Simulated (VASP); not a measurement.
Given:

```
Si
1.0
    0.00000     2.71981     2.71981
    2.71981     0.00000     2.71981
    2.71981     2.71981     0.00000
Si
2
Direct
  0.00000   0.00000   0.00000
  0.25000   0.25000   0.25000
```

Calculation: r2SCAN meta-GGA, VASP's PBE PAW potentials (set 64) (plane waves; VASP 6.6.1). Numerical set-up: 480 eV cut-off, 10×10×10 Γ-centred mesh, Gaussian smearing of 0.050 eV, potentials Si.

Each row applies one change to this cell, which was relaxed at other settings and keeps the small stress of the first row; at a fixed cut-off the stress holds a Pulay part, so it need not integrate to ΔE exactly. Stress is in GPa, positive when the cell is compressed; gaps are those on the k-mesh, and 0.00 means metallic.

| change | ΔE (meV/atom) | σxx | σyy | σzz | largest shear component, with its sign (GPa) | largest force (eV/Å) | gap (eV) |
|---|---|---|---|---|---|---|---|
| none | 0.0 | 0.01 | 0.01 | 0.01 | 0.00 | 0.000 | 0.79 |
| shear strain γ_xy = +0.5 % with the ions relaxed | 0.1 | 0.01 | 0.01 | 0.01 | -0.41 | 0.000 | 0.76 |
| shear strain γ_xy = -0.5 % with the ions relaxed | 0.1 | 0.01 | 0.01 | 0.01 | 0.41 | 0.000 | 0.76 |
| shear strain γ_xy = +1.0 % with the ions relaxed | 0.5 | 0.02 | 0.02 | 0.01 | -0.83 | 0.000 | 0.73 |
| shear strain γ_xy = -1.0 % with the ions relaxed | 0.5 | 0.02 | 0.02 | 0.01 | 0.82 | 0.000 | 0.73 |
| shear strain γ_xy = +1.5 % with the ions relaxed | 1.2 | 0.02 | 0.02 | 0.00 | -1.24 | 0.000 | 0.70 |
| shear strain γ_xy = -1.5 % with the ions relaxed | 1.2 | 0.02 | 0.02 | 0.00 | 1.24 | 0.000 | 0.70 |
| shear strain γ_xy = +2.0 % with the ions relaxed | 2.1 | 0.03 | 0.03 | 0.00 | -1.65 | 0.001 | 0.67 |
| shear strain γ_xy = -2.0 % with the ions relaxed | 2.1 | 0.03 | 0.03 | 0.00 | 1.65 | 0.000 | 0.67 |
| shear strain γ_xy = +2.5 % with the ions relaxed | 3.2 | 0.04 | 0.04 | -0.01 | -2.07 | 0.000 | 0.62 |
| shear strain γ_xy = -2.5 % with the ions relaxed | 3.2 | 0.04 | 0.04 | -0.01 | 2.07 | 0.000 | 0.62 |
| shear strain γ_xy = +3.0 % with the ions relaxed | 4.7 | 0.06 | 0.06 | -0.01 | -2.48 | 0.000 | 0.55 |
| shear strain γ_xy = -3.0 % with the ions relaxed | 4.7 | 0.06 | 0.06 | -0.01 | 2.48 | 0.000 | 0.55 |

Failed runs are left out, and for metals the shear rows, which the mesh's noise covers.

The compound is Si in the diamond structure.
